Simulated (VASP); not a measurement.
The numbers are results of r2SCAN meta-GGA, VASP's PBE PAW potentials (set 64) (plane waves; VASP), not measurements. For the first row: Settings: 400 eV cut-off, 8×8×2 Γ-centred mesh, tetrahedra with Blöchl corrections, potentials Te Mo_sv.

```json
[
 {"system": "MoTe2 (2H layered)", "energy (eV/atom)": "-25.9432"},
 {"system": "Te (trig)", "energy (eV/atom)": "-25.4140"},
 {"system": "Mo (bcc)", "energy (eV/atom)": "-26.0787"}
]
```

The references are the elements' solids at the same level; no temperature or zero-point terms are added.    Spin-orbit coupling is left out.

What is the formation energy per atom of MoTe₂?

The references average (4×(-25.4140) + 2×(-26.0787))/6 = -25.6356 eV, so the formation energy is -25.9432 − (-25.6356) = -0.308 eV/atom.
